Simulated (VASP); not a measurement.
All values below come from PBE GGA, VASP's PBE PAW potentials (set 64) (plane waves; VASP).

Input for VASP

### POSCAR
```
Ga35N36
1.0
  4.8683178924  -8.4321738171   0.0000000000
  4.8683178924   8.4321738171   0.0000000000
  0.0000000000   0.0000000000  10.5562839808
Ga N
35 36
direct
  0.2222220000   0.1111110000   0.2500000000
  0.1111110000   0.2222220000   0.0000000000
  0.2222220000   0.1111110000   0.7500000000
  0.1075820000   0.2211740000   0.4992540000
  0.2161800000   0.4414330000   0.2457970000
  0.1111110000   0.5555560000   0.0000000000
  0.2260990000   0.4435850000   0.7485860000
  0.1102450000   0.5540330000   0.5045960000
  0.2222220000   0.7777780000   0.2500000000
  0.1111110000   0.8888890000   0.0000000000
  0.2222220000   0.7777780000   0.7500000000
  0.1111110000   0.8888890000   0.5000000000
  0.5555560000   0.1111110000   0.2500000000
  0.4444440000   0.2222220000   0.0000000000
  0.5555560000   0.1111110000   0.7500000000
  0.4461440000   0.2185300000   0.4976840000
  0.5575120000   0.4476160000   0.2539430000
  0.4444440000   0.5555560000   0.0000000000
  0.5498240000   0.4400290000   0.7534860000
  0.5581610000   0.7801050000   0.2519340000
  0.4444440000   0.8888890000   0.0000000000
  0.5520890000   0.7769580000   0.7461350000
  0.4382820000   0.8851620000   0.5028080000
  0.8888890000   0.1111110000   0.2500000000
  0.7777780000   0.2222220000   0.0000000000
  0.8888890000   0.1111110000   0.7500000000
  0.7777780000   0.2222220000   0.5000000000
  0.8888890000   0.4444440000   0.2500000000
  0.7777780000   0.5555560000   0.0000000000
  0.8888890000   0.4444440000   0.7500000000
  0.7761510000   0.5563760000   0.5044320000
  0.8888890000   0.7777780000   0.2500000000
  0.7777780000   0.8888890000   0.0000000000
  0.8888890000   0.7777780000   0.7500000000
  0.7837010000   0.8916840000   0.5036520000
  0.2222220000   0.1111110000   0.4385000000
  0.1111110000   0.2222220000   0.1885000000
  0.2222220000   0.1111110000   0.9385000000
  0.1111110000   0.2222220000   0.6885000000
  0.2230530000   0.4445900000   0.4340300000
  0.1111110000   0.5555560000   0.1885000000
  0.2222220000   0.4444440000   0.9385000000
  0.1111110000   0.5555560000   0.6885000000
  0.2222220000   0.7777780000   0.4385000000
  0.1111110000   0.8888890000   0.1885000000
  0.2222220000   0.7777780000   0.9385000000
  0.1111110000   0.8888890000   0.6885000000
  0.5555560000   0.1111110000   0.4385000000
  0.4444440000   0.2222220000   0.1885000000
  0.5555560000   0.1111110000   0.9385000000
  0.4444440000   0.2222220000   0.6885000000
  0.5519610000   0.4441200000   0.4357410000
  0.4444440000   0.5555560000   0.1885000000
  0.5555560000   0.4444440000   0.9385000000
  0.4435710000   0.5493320000   0.6877560000
  0.5515470000   0.7788450000   0.4339510000
  0.4444440000   0.8888890000   0.1885000000
  0.5555560000   0.7777780000   0.9385000000
  0.4444440000   0.8888890000   0.6885000000
  0.8888890000   0.1111110000   0.4385000000
  0.7777780000   0.2222220000   0.1885000000
  0.8888890000   0.1111110000   0.9385000000
  0.7777780000   0.2222220000   0.6885000000
  0.8888890000   0.4444440000   0.4385000000
  0.7777780000   0.5555560000   0.1885000000
  0.8888890000   0.4444440000   0.9385000000
  0.7777780000   0.5555560000   0.6885000000
  0.8888890000   0.7777780000   0.4385000000
  0.7777780000   0.8888890000   0.1885000000
  0.8888890000   0.7777780000   0.9385000000
  0.7777780000   0.8888890000   0.6885000000
```

**INCAR**
```
SYSTEM = Ga35N36
PREC = Normal
ENCUT = 400
EDIFF = 1E-5
NELM = 100
ALGO = Fast
LREAL = Auto
LASPH = .TRUE.
ISMEAR = 0
SIGMA = 0.05
GGA = PE
LMAXMIX = 4
LWAVE = .TRUE.
LCHARG = .FALSE.
NELMIN = 4
ISYM = 0
ISPIN = 2
NUPDOWN = 1
MAGMOM = 71*0.0141
LORBIT = 10
IBRION = 2
ISIF = 2
NSW = 60
EDIFFG = -0.03
```

### KPOINTS
```
Automatic mesh
0
G
 1 1 1
```

POTCAR, in this order: Ga N (PBE.64 set). Program: vasp_gam.

Output of the run:

### OSZICAR
```
...
RMM:   4    -0.423624989738E+03    0.68885E-04   -0.13616E-03   738   0.719E-02    0.631E-02
RMM:   5    -0.423624960574E+03    0.29164E-04   -0.44902E-04   719   0.439E-02    0.249E-02
RMM:   6    -0.423624969987E+03   -0.94135E-05   -0.11474E-04   687   0.205E-02    0.151E-02
RMM:   7    -0.423624972836E+03   -0.28489E-05   -0.19536E-05   454   0.882E-03
   7 F= -.42362497E+03 E0= -.42362497E+03  d E =-.987956E-01  mag=     1.0000
       N       E                     dE             d eps       ncg     rms          rms(c)
DAV:   1    -0.423632098003E+03   -0.71280E-02   -0.14392E+01   724   0.918E+00    0.821E-01
RMM:   2    -0.423651236500E+03   -0.19138E-01   -0.22809E-01   716   0.104E+00    0.395E-01
RMM:   3    -0.423658263321E+03   -0.70268E-02   -0.32554E-02   751   0.408E-01    0.251E-01
RMM:   4    -0.423657667190E+03    0.59613E-03   -0.61454E-03   725   0.162E-01    0.133E-01
RMM:   5    -0.423657601796E+03    0.65394E-04   -0.25252E-03   718   0.103E-01    0.520E-02
RMM:   6    -0.423657644740E+03   -0.42943E-04   -0.63342E-04   811   0.474E-02    0.327E-02
RMM:   7    -0.423657653652E+03   -0.89118E-05   -0.11466E-04   707   0.214E-02    0.206E-02
RMM:   8    -0.423657654301E+03   -0.64990E-06   -0.27648E-05   478   0.104E-02
   8 F= -.42365765E+03 E0= -.42365765E+03  d E =-.326815E-01  mag=     1.0000
       N       E                     dE             d eps       ncg     rms          rms(c)
DAV:   1    -0.423657663451E+03   -0.97992E-05   -0.76995E-02   864   0.670E-01    0.622E-02
RMM:   2    -0.423657748979E+03   -0.85528E-04   -0.12608E-03   716   0.780E-02    0.294E-02
RMM:   3    -0.423657809521E+03   -0.60542E-04   -0.19347E-04   696   0.323E-02    0.189E-02
RMM:   4    -0.423657808409E+03    0.11125E-05   -0.35750E-05   487   0.120E-02
   9 F= -.42365781E+03 E0= -.42365781E+03  d E =-.328356E-01  mag=     1.0000
       N       E                     dE             d eps       ncg     rms          rms(c)
DAV:   1    -0.423660954582E+03   -0.31451E-02   -0.45859E+00   716   0.529E+00    0.439E-01
RMM:   2    -0.423666497927E+03   -0.55433E-02   -0.78274E-02   716   0.618E-01    0.212E-01
RMM:   3    -0.423669351333E+03   -0.28534E-02   -0.13007E-02   774   0.252E-01    0.148E-01
RMM:   4    -0.423669124422E+03    0.22691E-03   -0.20698E-03   731   0.945E-02    0.834E-02
RMM:   5    -0.423669074148E+03    0.50274E-04   -0.10346E-03   716   0.678E-02    0.311E-02
RMM:   6    -0.423669088101E+03   -0.13952E-04   -0.21900E-04   770   0.296E-02    0.205E-02
RMM:   7    -0.423669088763E+03   -0.66253E-06   -0.54013E-05   567   0.141E-02
  10 F= -.42366909E+03 E0= -.42366909E+03  d E =-.112804E-01  mag=     1.0000
       N       E                     dE             d eps       ncg     rms          rms(c)
DAV:   1    -0.423669094341E+03   -0.62404E-05   -0.43124E-03   840   0.162E-01    0.154E-02
RMM:   2    -0.423669100531E+03   -0.61897E-05   -0.80634E-05   606   0.200E-02    0.788E-03
RMM:   3    -0.423669103662E+03   -0.31314E-05   -0.13385E-05   444   0.862E-03    0.526E-03
RMM:   4    -0.423669103849E+03   -0.18730E-06   -0.33375E-06   422   0.387E-03
  11 F= -.42366910E+03 E0= -.42366910E+03  d E =-.112954E-01  mag=     1.0000
       N       E                     dE             d eps       ncg     rms          rms(c)
DAV:   1    -0.423670299704E+03   -0.11960E-02   -0.14164E+00   722   0.295E+00    0.252E-01
RMM:   2    -0.423671980777E+03   -0.16811E-02   -0.25226E-02   716   0.358E-01    0.124E-01
RMM:   3    -0.423672973742E+03   -0.99297E-03   -0.44334E-03   784   0.147E-01    0.853E-02
RMM:   4    -0.423672908631E+03    0.65112E-04   -0.69642E-04   729   0.544E-02    0.465E-02
RMM:   5    -0.423672900295E+03    0.83353E-05   -0.32659E-04   716   0.391E-02    0.185E-02
RMM:   6    -0.423672902705E+03   -0.24095E-05   -0.62663E-05   564   0.165E-02
  12 F= -.42367290E+03 E0= -.42367290E+03  d E =-.379886E-02  mag=     1.0000
       N       E                     dE             d eps       ncg     rms          rms(c)
DAV:   1    -0.423672909762E+03   -0.94669E-05   -0.53857E-03   856   0.181E-01    0.159E-02
RMM:   2    -0.423672913532E+03   -0.37694E-05   -0.79791E-05   605   0.200E-02    0.712E-03
RMM:   3    -0.423672916465E+03   -0.29339E-05   -0.12322E-05   436   0.829E-03    0.413E-03
RMM:   4    -0.423672916466E+03   -0.77489E-09   -0.25681E-06   385   0.337E-03
  13 F= -.42367292E+03 E0= -.42367292E+03  d E =-.381262E-02  mag=     1.0000
       N       E                     dE             d eps       ncg     rms          rms(c)
DAV:   1    -0.423673813485E+03   -0.89702E-03   -0.75500E-01   722   0.214E+00    0.184E-01
RMM:   2    -0.423674615369E+03   -0.80188E-03   -0.12389E-02   716   0.251E-01    0.874E-02
RMM:   3    -0.423675167555E+03   -0.55219E-03   -0.21232E-03   771   0.104E-01    0.579E-02
RMM:   4    -0.423675136351E+03    0.31204E-04   -0.33169E-04   733   0.382E-02    0.317E-02
RMM:   5    -0.423675127796E+03    0.85559E-05   -0.14949E-04   704   0.258E-02    0.116E-02
RMM:   6    -0.423675130900E+03   -0.31043E-05   -0.29478E-05   482   0.115E-02
  14 F= -.42367513E+03 E0= -.42367513E+03  d E =-.221443E-02  mag=     1.0000
       N       E                     dE             d eps       ncg     rms          rms(c)
DAV:   1    -0.423675133554E+03   -0.57585E-05   -0.30382E-03   824   0.136E-01    0.125E-02
RMM:   2    -0.423675138439E+03   -0.48854E-05   -0.60087E-05   576   0.175E-02    0.654E-03
RMM:   3    -0.423675140756E+03   -0.23162E-05   -0.99387E-06   437   0.740E-03    0.455E-03
RMM:   4    -0.423675140775E+03   -0.19481E-07   -0.22330E-06   366   0.314E-03
  15 F= -.42367514E+03 E0= -.42367514E+03  d E =-.222431E-02  mag=     1.0000
       N       E                     dE             d eps       ncg     rms          rms(c)
DAV:   1    -0.423675381342E+03   -0.24059E-03   -0.37129E-01   722   0.153E+00    0.129E-01
RMM:   2    -0.423675841575E+03   -0.46023E-03   -0.65105E-03   716   0.182E-01    0.599E-02
RMM:   3    -0.423676078021E+03   -0.23645E-03   -0.11340E-03   788   0.746E-02    0.414E-02
RMM:   4    -0.423676062147E+03    0.15873E-04   -0.15719E-04   728   0.273E-02    0.231E-02
RMM:   5    -0.423676059060E+03    0.30874E-05   -0.80084E-05   672   0.191E-02
  16 F= -.42367606E+03 E0= -.42367606E+03  d E =-.918285E-03  mag=     1.0000
       N       E                     dE             d eps       ncg     rms          rms(c)
DAV:   1    -0.423676070064E+03   -0.79163E-05   -0.36162E-03   856   0.151E-01    0.133E-02
RMM:   2    -0.423676072925E+03   -0.28612E-05   -0.54846E-05   557   0.167E-02    0.614E-03
RMM:   3    -0.423676074639E+03   -0.17141E-05   -0.75027E-06   421   0.680E-03    0.352E-03
RMM:   4    -0.423676074474E+03    0.16520E-06   -0.13698E-06   339   0.272E-03
  17 F= -.42367607E+03 E0= -.42367607E+03  d E =-.933699E-03  mag=     1.0000
       N       E                     dE             d eps       ncg     rms          rms(c)
DAV:   1    -0.423676027609E+03    0.47030E-04   -0.26121E-01   722   0.129E+00    0.100E-01
RMM:   2    -0.423676350324E+03   -0.32271E-03   -0.44343E-03   716   0.149E-01    0.471E-02
RMM:   3    -0.423676490291E+03   -0.13997E-03   -0.76821E-04   783   0.608E-02    0.334E-02
RMM:   4    -0.423676478401E+03    0.11891E-04   -0.10778E-04   701   0.226E-02    0.189E-02
RMM:   5    -0.423676475825E+03    0.25755E-05   -0.55130E-05   641   0.159E-02
  18 F= -.42367648E+03 E0= -.42367648E+03  d E =-.401352E-03  mag=     1.0000
       N       E                     dE             d eps       ncg     rms          rms(c)
DAV:   1    -0.423676491926E+03   -0.13526E-04   -0.11242E-02   768   0.268E-01    0.207E-02
RMM:   2    -0.423676503493E+03   -0.11567E-04   -0.17474E-04   710   0.295E-02    0.968E-03
RMM:   3    -0.423676508333E+03   -0.48401E-05   -0.25738E-05   490   0.118E-02    0.619E-03
RMM:   4    -0.423676507863E+03    0.47069E-06   -0.47108E-06   421   0.477E-03
  19 F= -.42367651E+03 E0= -.42367651E+03  d E =-.433389E-03  mag=     1.0000
```

**OUTCAR**
```
------------------------ aborting loop because EDIFF is reached ----------------------------------------
  FORCE on cell =-STRESS in cart. coord.  units (eV):
  Direction    XX          YY          ZZ          XY          YZ          ZX
  --------------------------------------------------------------------------------------
  Total       -6.8726300     -6.5562501    -14.4553133     -0.0526403     -0.0307231      0.0130046
  in kB      -12.7049805    -12.1201099    -26.7225901     -0.0973127     -0.0567957      0.0240408
  external PRESSURE =     -17.1825602 kB  Pullay stress =       0.0000000 kB
  volume of cell :      866.68
      direct lattice vectors                 reciprocal lattice vectors
     4.868317892 -8.432173817  0.000000000     0.102704879 -0.059296690  0.000000000
     4.868317892  8.432173817  0.000000000     0.102704879  0.059296690  0.000000000
     0.000000000  0.000000000 10.556283981     0.000000000  0.000000000  0.094730305
  FREE ENERGIE OF THE ION-ELECTRON SYSTEM (eV)
  ---------------------------------------------------
  free  energy   TOTEN  =      -423.6765078626 eV

  energy  without entropy=     -423.6765078625  energy(sigma->0) =     -423.67650786

 total charge

# of ion       s       p       d       tot
------------------------------------------
    1        0.988   1.349   0.359   2.695
    2        0.990   1.356   0.362   2.708
    3        0.988   1.354   0.362   2.704
    4        0.996   1.375   0.367   2.738
    5        0.989   1.363   0.363   2.714
    6        0.990   1.356   0.362   2.708
    7        0.990   1.376   0.367   2.733
    8        0.996   1.376   0.367   2.738
    9        0.988   1.348   0.358   2.694
   10        0.988   1.351   0.360   2.700
   11        0.988   1.354   0.361   2.703
   12        0.991   1.356   0.363   2.709
   13        0.986   1.340   0.355   2.681
   14        0.990   1.356   0.362   2.708
   15        0.989   1.354   0.362   2.706
   16        0.996   1.375   0.367   2.738
   17        0.989   1.361   0.362   2.712
   18        0.984   1.335   0.357   2.676
   19        0.990   1.376   0.367   2.733
   20        0.989   1.363   0.362   2.714
   21        0.990   1.356   0.362   2.708
   22        0.990   1.376   0.367   2.734
   23        0.996   1.375   0.367   2.738
   24        0.986   1.340   0.355   2.680
   25        0.987   1.347   0.359   2.693
   26        0.989   1.355   0.362   2.706
   27        0.985   1.341   0.354   2.680
   28        0.986   1.340   0.355   2.681
   29        0.990   1.356   0.362   2.708
   30        0.989   1.355   0.362   2.706
   31        0.996   1.374   0.366   2.736
   32        0.988   1.348   0.358   2.693
   33        0.990   1.356   0.362   2.708
   34        0.988   1.354   0.362   2.704
   35        0.996   1.376   0.367   2.738
   36        1.229   2.455   0.000   3.685
   37        1.231   2.452   0.000   3.682
   38        1.229   2.456   0.000   3.685
   39        1.229   2.457   0.000   3.686
   40        1.260   2.351   0.000   3.611
   41        1.231   2.451   0.000   3.682
   42        1.233   2.446   0.000   3.679
   43        1.229   2.457   0.000   3.686
   44        1.229   2.455   0.000   3.684
   45        1.229   2.454   0.000   3.683
   46        1.229   2.456   0.000   3.685
   47        1.229   2.453   0.000   3.682
   48        1.241   2.426   0.000   3.667
   49        1.231   2.452   0.000   3.682
   50        1.229   2.455   0.000   3.684
   51        1.229   2.457   0.000   3.686
   52        1.260   2.350   0.000   3.610
   53        1.231   2.444   0.000   3.675
   54        1.233   2.446   0.000   3.679
   55        1.262   2.345   0.000   3.607
   56        1.260   2.352   0.000   3.611
   57        1.231   2.451   0.000   3.682
   58        1.233   2.446   0.000   3.679
   59        1.229   2.457   0.000   3.686
   60        1.241   2.426   0.000   3.667
   61        1.229   2.452   0.000   3.681
   62        1.229   2.455   0.000   3.684
   63        1.229   2.453   0.000   3.682
   64        1.241   2.426   0.000   3.667
   65        1.231   2.451   0.000   3.682
   66        1.229   2.455   0.000   3.684
   67        1.229   2.457   0.000   3.686
   68        1.229   2.455   0.000   3.684
   69        1.231   2.451   0.000   3.682
   70        1.229   2.455   0.000   3.685
   71        1.229   2.457   0.000   3.686
--------------------------------------------------
tot         79.070 135.338  12.665 227.072

 magnetization (x)

# of ion       s       p       d       tot
------------------------------------------
    1        0.000   0.000  -0.001  -0.000
    2        0.000  -0.002  -0.001  -0.003
    3       -0.000  -0.000  -0.000  -0.001
    4       -0.005  -0.004   0.012   0.002
    5       -0.004  -0.009   0.009  -0.003
    6        0.000  -0.002  -0.001  -0.003
    7        0.005   0.011  -0.011   0.006
    8       -0.005  -0.004   0.012   0.003
    9        0.000   0.000  -0.001  -0.000
   10       -0.000  -0.000  -0.000  -0.000
...
```
(Selected blocks of OUTCAR.)

### CONTCAR
```
Ga35N36
   1.00000000000000
     4.8683178924000003   -8.4321738171000007    0.0000000000000000
     4.8683178924000003    8.4321738171000007    0.0000000000000000
     0.0000000000000000    0.0000000000000000   10.5562839808000000
  Ga              N
    35    36
Direct
     0.2221286106953403    0.1112769795874074    0.2494329195749568
     0.1104463209963847    0.2211735777308619    0.9997464875067156
     0.2217255301435318    0.1102299466551815    0.7504389806705665
     0.1125093976506916    0.2217400285397514    0.5008159365213530
     0.2220524395476446    0.4444123611520840    0.2490874025440180
     0.1103804359307880    0.5556638187468765    0.9996921065091702
     0.2175651415977383    0.4419179150192669    0.7499239082053835
     0.1123405593805216    0.5570967038571341    0.5008480101336594
     0.2219826591867604    0.7774381286842176    0.2494331310655332
     0.1110608843241402    0.8888394132683549    0.0004572256767650
     0.2217719141746768    0.7775495010230625    0.7504720288643663
     0.1107622331625770    0.8886432264725403    0.4995962316913686
     0.5550026180167440    0.1109051461649755    0.2501248546354931
     0.4439810158944137    0.2211241994227928    0.9997892528954762
     0.5555349237029948    0.1108182646600082    0.7498941252221680
     0.4421016058481332    0.2217859469151963    0.5009571493805881
     0.5551022436469987    0.4444620713860336    0.2491834798134062
     0.4442421588011772    0.5553990283043753    0.9986445583024623
     0.5575558927494316    0.4418799909212475    0.7501955290811079
     0.5552412992696294    0.7775594739108236    0.2490701910318232
     0.4439225008132717    0.8892316609627571    0.9997299867288406
     0.5576554131441389    0.7819438123144570    0.7499698844715765
     0.4420841834410137    0.8867987538511732    0.5007890289416653
     0.8888433698693492    0.1109651338736179    0.2500396434104923
     0.7776197857876270    0.2220785183772915    0.0004382657367009
     0.8885819842048448    0.1109121389743398    0.7498872300336301
     0.7774093374346300    0.2220314843393807    0.4994307822409512
     0.8886596654530148    0.4446325284200517    0.2501109924604957
     0.7784542023339490    0.5557417601156793    0.9996763291566385
     0.8884056071845302    0.4436691286875823    0.7499324594323162
     0.7774028802538834    0.5573301891690482    0.5009210441912516
     0.8884033550557033    0.7775708741601649    0.2494640572395981
     0.7784926557152615    0.8892773328413937    0.9996909000339367
     0.8890769998413164    0.7776676278762044    0.7504747915733270
     0.7775774365708193    0.8869745815116022    0.5007181075736598
     0.2216720039382315    0.1103697421397681    0.4381241015875655
     0.1108178169838189    0.2215472575277317    0.1873074394501053
     0.2219178557331982    0.1105446164092253    0.9381905194685426
     0.1105174025358457    0.2209289687700198    0.6886153909109598
     0.2008929333241830    0.4337075662256675    0.4326328436123807
     0.1106047012214024    0.5558242772622634    0.1872689732193672
     0.2208346417924501    0.4436629919748022    0.9392862246489487
     0.1103795414567335    0.5556265135574200    0.6886600217968237
     0.2215612784504867    0.7777410069997046    0.4381536629704479
     0.1108937035016034    0.8887998762327478    0.1885571424136444
     0.2218502411589752    0.7777577957966866    0.9381773655388691
     0.1108936449690299    0.8884790028508359    0.6879010756821997
     0.5548032289355520    0.1106805338531254    0.4386222636780567
     0.4437573605921313    0.2215515396631950    0.1873170306114219
     0.5558348987675186    0.1110973629931148    0.9379752405604365
     0.4436271258778245    0.2209040020641149    0.6887400427499818
     0.5653649044178967    0.4338656475959832    0.4328171308095543
     0.4441115842096769    0.5554952697215747    0.1876442900535682
     0.5559727622790150    0.4436418177572523    0.9394701645672916
     0.4442950562592073    0.5552913740355779    0.7151923626750346
     0.5657397852015036    0.7985255847841888    0.4325904326003166
     0.4436717535583164    0.8889494739239241    0.1873528945397748
     0.5560436125678340    0.7788885006914880    0.9393773567905240
     0.4436227494793082    0.8888432532236150    0.6885851506629266
     0.8886804030466503    0.1107753769318638    0.4385815022159819
     0.7774827420869561    0.2221466117284464    0.1888316612148454
     0.8885752708171049    0.1111735705125944    0.9379644309065597
     0.7775064293217380    0.2217968992646293    0.6878748396328506
     0.8886352738831581    0.4446609961695276    0.4386282873199662
     0.7779927665786328    0.5558599057022424    0.1873356514893722
     0.8884835642049216    0.4438537407445767    0.9379694532092391
     0.7784483055938662    0.5557530684692268    0.6887572512085772
     0.8891437702326683    0.7778488990585057    0.4381580454249361
     0.7781461116077861    0.8889875902109279    0.1872936939150127
     0.8891850580922278    0.7778523486531728    0.9381633312979802
     0.7785084554988638    0.8889537686033208    0.6885907180144156
```

At this cut-off the stress carries a Pulay error, which pulls relaxed volumes low. The supercell is sampled at Γ alone, which is coarse: total energies, pressure and levels can be off, energies of defects by several tenths of an eV.

The cell is a supercell with a defect, built from GaN (wurtzite): vac_Ga, the neutral gallium vacancy. NUPDOWN = 1 holds its total moment at 1 μB, so the energy and geometry are those of a low-spin state. The high-spin state of 3 μB, with the spins of the three holes parallel, was not run here and is usually the ground state in PBE.
